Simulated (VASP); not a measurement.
All values below come from PBE0 hybrid, VASP's PBE PAW potentials (set 64) (plane waves; VASP).

A VASP calculation is set up with these files.

**KPOINTS**
```
Automatic mesh
0
Gamma
6 6 3
0 0 0
```

**INCAR**
```
ENCUT=300   # plane-wave cut-off (eV)
ISMEAR=-1   # Fermi-Dirac
SYSTEM=ZrSe2
HFRCUT=-1
LMAXMIX=4
SIGMA=0.05   # width (eV)
GGA=PE
LHFCALC=.TRUE.
ISIF=2
LCHARG=.FALSE.
LWAVE=.FALSE.
PREC=Accurate
ALGO=Normal
LASPH=.TRUE.   # aspherical one-centre terms
ISYM=3
LREAL=.FALSE.   # projection in real space or not
NELM=100
EDIFF=1E-6   # SCF stop (eV)
AEXX=0.25
PRECFOCK=Fast
```

POSCAR:
```
ZrSe2
1
    3.8835620000     0.0000000000     0.0000000000
   -1.9417810000     3.3632640000     0.0000000000
    0.0000000000     0.0000000000     6.5215080000
Zr Se
1 2
Direct
  0.0000000000   0.0000000000   0.0000000000
  0.6666670000   0.3333330000   0.7558800000
  0.3333330000   0.6666670000   0.2441200000
```

POTCAR, in this order: Zr_sv Se (PBE.64 set). Program: vasp_std.

### Question
What will the output report for the number of irreducible k-points (NKPTS), largest plane-wave count, number of space-group operations, FFT grid (NGX, NGY, NGZ)?

### Answer

```json
{
  "number of irreducible k-points (NKPTS)": "17",
  "largest_plane_wave_count": "1018",
  "number_of_space_group_operations": "12",
  "FFT grid (NGX, NGY, NGZ)": "24 × 24 × 40"
}
```

The structure comes from a computed database's ZrSe2 entry; how it stands against other phases isn't given here. The cell was not relaxed at this level. The run is one of a series of settings (HFRCUT = -1, HFSCREEN removed against the base run), some of them coarse on purpose.
